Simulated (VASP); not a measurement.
All values below come from PBEsol GGA, VASP's PBE PAW potentials (set 64) (plane waves; VASP).

VASP ran on this input.

POSCAR:
```
Mo
1
   -1.5568329152     1.5568329152     1.5568329152
    1.5568329152    -1.5568329152     1.5568329152
    1.5568329152     1.5568329152    -1.5568329152
Mo
1
Direct
  0.0000000000   0.0000000000   0.0000000000
```

### KPOINTS
```
Automatic mesh
0
Gamma
16 16 16
0 0 0
```

### INCAR
```
ALGO = Normal
EDIFF = 1E-6
EDIFFG = -0.02
ENCUT = 500
GGA = PS
IBRION = 2
ISIF = 3
ISMEAR = 1
LASPH = .TRUE.
LCHARG = .FALSE.
LMAXMIX = 4
LREAL = .FALSE.
LWAVE = .FALSE.
NELM = 100
NSW = 40
PREC = Accurate
PSTRESS = 50
SIGMA = 0.1
SYSTEM = Mo
```

POTCAR, in this order: Mo_sv (PBE.64 set). Program: vasp_std.

Q: Estimate the energy per atom (σ→0) and band gap (on the k-mesh).

A: 
The energy per atom (σ→0) is -11.779 eV/atom and the band gap (on the k-mesh) is none (metal, semimetal or under 0.01 eV).

**OSZICAR**
```
...
DAV:   5    -0.125141905610E+02   -0.16500E-04   -0.16500E-04  3700   0.156E-01    0.172E+01
DAV:   6    -0.118773521942E+02    0.63684E+00   -0.10863E+00  3430   0.126E+01    0.482E+00
DAV:   7    -0.117852083843E+02    0.92144E-01   -0.21926E-01  3688   0.525E+00    0.903E-01
DAV:   8    -0.117792727469E+02    0.59356E-02   -0.42669E-03  3337   0.912E-01    0.198E-01
DAV:   9    -0.117792917269E+02   -0.18980E-04   -0.82700E-05  3796   0.124E-01    0.862E-02
DAV:  10    -0.117792985352E+02   -0.68083E-05   -0.78567E-06  3409   0.358E-02    0.505E-03
DAV:  11    -0.117792986935E+02   -0.15824E-06   -0.88668E-08  2051   0.326E-03
   1 F= -.11308272E+02 E0= -.11308424E+02  d E =-.113083E+02
```

The crystal is elemental Mo in the bcc structure. It was relaxed first under an external pressure of 5 GPa. F and E0 in the last line of OSZICAR include the pressure–volume term from PSTRESS; the energy per atom of -11.779 eV leaves it out.
